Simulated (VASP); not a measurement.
Set up this calculation in VASP 6.6.1, as the native input.

- Task: relaxation of cell and atoms
- Functional: PBE
- Potentials or basis: VASP PAW PBE potentials, release 64 (Ga_d, Sn_d, Se)
- Cutoff: 520 eV
- k mesh: 10 × 10 × 6
- Occupations: gaussian, width 0.1 eV
- Spin: no spin polarisation
- Further INCAR settings: ALGO = Normal; EDIFF = 1e-06; IBRION = 2; EDIFFG = -0.01; NSW = 90; ISIF = 3

The structure of Ga2SnSe lies in POSCAR:

```
Ga2SnSe
1.0
    4.3900642900      0.0000000000      0.0000000000
   -2.1950321500      3.8019072000      0.0000000000
    0.0000000000      0.0000000000      6.9630000000
Ga Sn Se
2 1 1
Direct
    0.0000000000      0.0000000000      0.0040212600
    0.3333333300      0.6666666700      0.4915984500
    0.0000000000      0.0000000000      0.3903489900
    0.3333333300      0.6666666700      0.8639954000
```

The cell was built by a generator and needn't be a form met in nature.

These files were run (other wordings do the same):

INCAR

```
SYSTEM = Ga2SnSe
  ALGO = Normal
  EDIFF = 1E-6
  EDIFFG = -0.01
  ENCUT = 520
  GGA = PE
  IBRION = 2
  ISIF = 3
  ISMEAR = 0
  KPAR = 4
  LASPH = .TRUE.
  LCHARG = .FALSE.
  LREAL = .FALSE.
  LWAVE = .FALSE.
  NELM = 120
  NSW = 90
  PREC = Accurate
  SIGMA = 0.1
```

KPOINTS

```
k-points
0
G
  10 10 6
  0 0 0
```

Potentials or basis: VASP PAW PBE potentials, release 64 (Ga_d, Sn_d, Se).

Command:

```sh
$ cat potpaw_PBE.64/Ga_d/POTCAR potpaw_PBE.64/Sn_d/POTCAR potpaw_PBE.64/Se/POTCAR > POTCAR
$ mpirun -np 4 vasp_std > vasp.out
```

Results of the run:

```
Relaxed volume                         : 29.04 Å³/atom
Relaxed cell                           : a = 4.398 Å, b = 4.398 Å, c = 6.935 Å, α = 90.00°, β = 90.00°, γ = 120.00°
Space group after relaxing (to 0.05 Å) : P3m1 (No. 156)
Energy gained by relaxing              : 0.8 meV/atom
Ionic steps                            : 7
Pressure after relaxing                : 0.0 GPa
Largest force after relaxing           : 0.007 eV/Å
Band gap on the k mesh                 : none (metal or under the smearing width)
```

It took 100 s on 4 MPI ranks on Intel(R) Xeon(R) 6975P-C (Granite Rapids), with other jobs on the host, peak memory 0.42 GiB a rank.
